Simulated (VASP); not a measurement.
Level of theory: LDA (Ceperley-Alder, Perdew-Zunger), VASP's LDA PAW potentials (set 64) (plane waves; VASP).

The input files of a VASP run:

KPOINTS:
```
Automatic mesh
0
Gamma
6 6 6
0 0 0
```

### POSCAR
```
Mg2Ge
1
   -0.0000000000     3.1358304111     3.1358304111
    3.1358304111    -0.0000000000     3.1358304111
    3.1358304111     3.1358304111     0.0000000000
Mg Ge
2 1
Direct
  0.2500000000   0.2500000000   0.2500000000
  0.7500000000   0.7500000000   0.7500000000
  0.0000000000   0.0000000000   0.0000000000
```

### INCAR
```
SYSTEM = Mg2Ge
PREC = Accurate
ENCUT = 520
EDIFF = 1E-6
NELM = 100
ALGO = Normal
LREAL = .FALSE.
LASPH = .TRUE.
ISMEAR = 0
SIGMA = 0.05
LMAXMIX = 4
LWAVE = .FALSE.
LCHARG = .FALSE.
IBRION = 2
ISIF = 3
NSW = 60
EDIFFG = -0.02
```

POTCAR, in this order: Mg Ge_d (LDA.64 set). Program: vasp_std.

The run wrote:

OSZICAR:
```
       N       E                     dE             d eps       ncg     rms          rms(c)
DAV:   1     0.832064788417E+02    0.83206E+02   -0.93877E+03   431   0.237E+03
DAV:   2     0.380840915816E+00   -0.82826E+02   -0.80562E+02   436   0.433E+02
DAV:   3    -0.101529362330E+02   -0.10534E+02   -0.10478E+02   506   0.101E+02
DAV:   4    -0.104517506878E+02   -0.29881E+00   -0.29872E+00   481   0.188E+01
DAV:   5    -0.104579119522E+02   -0.61613E-02   -0.61611E-02   530   0.284E+00    0.348E+00
DAV:   6    -0.997593646384E+01    0.48198E+00   -0.66385E-01   516   0.456E+00    0.179E+00
DAV:   7    -0.987224030517E+01    0.10370E+00   -0.30474E-01   501   0.377E+00    0.534E-01
DAV:   8    -0.986921252423E+01    0.30278E-02   -0.16712E-02   511   0.221E+00    0.120E-01
DAV:   9    -0.986886408006E+01    0.34844E-03   -0.13386E-03   516   0.704E-01    0.281E-02
DAV:  10    -0.986884948920E+01    0.14591E-04   -0.99341E-05   481   0.928E-02    0.723E-03
DAV:  11    -0.986885067634E+01   -0.11871E-05   -0.86422E-06   491   0.388E-02    0.482E-03
DAV:  12    -0.986884987015E+01    0.80619E-06   -0.29018E-06   476   0.175E-02
   1 F= -.98688499E+01 E0= -.98686584E+01  d E =-.986885E+01
```

OUTCAR:
```
------------------------ aborting loop because EDIFF is reached ----------------------------------------
  FORCE on cell =-STRESS in cart. coord.  units (eV):
  Direction    XX          YY          ZZ          XY          YZ          ZX
  --------------------------------------------------------------------------------------
  Total       -0.0228145     -0.0228145     -0.0228145     -0.0000000     -0.0000000      0.0000000
  in kB       -0.5926996     -0.5926996     -0.5926996     -0.0000000     -0.0000000      0.0000000
  external PRESSURE =      -0.5926996 kB  Pullay stress =       0.0000000 kB
  volume of cell :       61.67
      direct lattice vectors                 reciprocal lattice vectors
     0.000000000  3.135830411  3.135830411    -0.159447398  0.159447398  0.159447398
     3.135830411  0.000000000  3.135830411     0.159447398 -0.159447398  0.159447398
     3.135830411  3.135830411  0.000000000     0.159447398  0.159447398 -0.159447398
  FREE ENERGIE OF THE ION-ELECTRON SYSTEM (eV)
  ---------------------------------------------------
  free  energy   TOTEN  =        -9.8688498701 eV

  energy  without entropy=       -9.8684669414  energy(sigma->0) =       -9.86865841

 reached required accuracy - stopping structural energy minimisation
```
(Selected blocks of OUTCAR.)

**OUTCAR**
```
 val. band max:        3.6629932784   @ k =   0.0000   0.0000   0.0000

 cond. band min:       3.7476127354   @ k =   0.5000   0.5000   0.0000


 Fermi energy:         3.7053029980

 k-point     1 :       0.0000    0.0000    0.0000
  band No.  band energies     occupation
      1     -20.1199      2.00000
      2     -20.1199      2.00000
      3     -20.1199      2.00000
      4     -20.0988      2.00000
      5     -20.0988      2.00000
      6      -6.3398      2.00000
      7       3.6630      1.76858
      8       3.6630      1.76858
      9       3.6630      1.76858
     10       4.8846      0.00000
     11       6.5704      0.00000
     12       6.5704      0.00000
     13       6.5704      0.00000

 k-point     2 :       0.1667    0.0000    0.0000
  band No.  band energies     occupation
      1     -20.1198      2.00000
      2     -20.1196      2.00000
      3     -20.1196      2.00000
      4     -20.0987      2.00000
      5     -20.0987      2.00000
      6      -6.1000      2.00000
      7       1.7068      2.00000
      8       3.4036      2.00000
      9       3.4036      2.00000
     10       5.4201      0.00000
     11       6.9875      0.00000
     12       6.9875      0.00000
     13       7.5899      0.00000

 k-point     3 :       0.3333    0.0000    0.0000
  band No.  band energies     occupation
      1     -20.1197      2.00000
      2     -20.1189      2.00000
      3     -20.1189      2.00000
      4     -20.0986      2.00000
      5     -20.0986      2.00000
      6      -5.4794      2.00000
      7      -0.3943      2.00000
      8       3.0444      2.00000
      9       3.0444      2.00000
     10       4.9837      0.00000
     11       6.7624      0.00000
     12       6.7624      0.00000
     13       8.8562      0.00000

 k-point     4 :       0.5000    0.0000    0.0000
  band No.  band energies     occupation
      1     -20.1197      2.00000
      2     -20.1186      2.00000
      3     -20.1186      2.00000
...
```

The compound is Mg2Ge in the antifluorite structure. It was relaxed first, which changed the volume by -5 %. The start is the result of an earlier pass.
